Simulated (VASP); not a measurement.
VASP runs on W (bcc) share one base input (PBE GGA, plane waves, VASP's PBE PAW potentials (set 64)) and change the settings named in each case.

File KPOINTS:
```
Automatic
0
Gamma
  14 14 14
0 0 0
```

### POSCAR
```
W
2.7719670
 -0.5794664944   0.5801757380   0.5723765831
  0.5794664944  -0.5801757380   0.5723765831
  0.5794664944   0.5801757380  -0.5723765831
W
1
Direct
  0.0000000000   0.0000000000   0.0000000000
```

**INCAR**
```
! general
SYSTEM =W
PREC   =Accurate
ENCUT  =400
LREAL  =.FALSE.
LASPH  =.TRUE.

! electronic loop
EDIFF  =1E-6
NELM   =100
ALGO   =Normal
LMAXMIX=6

! smearing
ISMEAR =1
SIGMA  =0.1

! functional
GGA    =PE

! ions
ISIF   =2

! output
LWAVE  =.FALSE.
LCHARG =.FALSE.
```

POTCAR, in this order: W_sv (PBE.64 set). Program: vasp_std.

| change | E(σ→0) (eV/atom) | pressure (GPa) | −TS (eV) |
|---|---|---|---|
| base run | -12.9430 | -3.80 | -0.0002 |
| ISMEAR = -1, SIGMA = 0.01 | -12.9430 | -3.80 | -0.0003 |
| ISMEAR = 2, SIGMA = 0.02 | -12.9429 | -3.80 | 0.0000 |
| ISMEAR = 0, SIGMA = 0.5 | -12.9456 | -4.05 | -0.0640 |
| SIGMA = 0.5 | -12.9445 | -4.19 | 0.0000 |
| ISMEAR = 2, SIGMA = 0.01 | -12.9429 | -3.79 | 0.0000 |
| ISMEAR = -5, SIGMA removed | … | … | 0.0000 |
| ISMEAR = -4, SIGMA removed | … | … | 0.0000 |

### Question
Some entries are withheld; supply them.

### Answer

- ISMEAR = -4, SIGMA removed, E(σ→0) (eV/atom): -12.9165
- ISMEAR = -4, SIGMA removed, pressure (GPa): -3.45
- ISMEAR = -5, SIGMA removed, E(σ→0) (eV/atom): -12.9476
- ISMEAR = -5, SIGMA removed, pressure (GPa): -3.85

Unless said otherwise, spin-orbit coupling is left out, though it shifts the bands of the heavy elements here.

Left out are runs that ran out of time, are held back, or changed the cell or the kind of run, fixed moments of cells without a moment, rows past the twelfth, gaps on odd meshes, pressures of charged cells and columns that move by less than the noise.

The compound is W in the bcc structure. The cell was not relaxed at this level, it is distorted from the ideal structure.
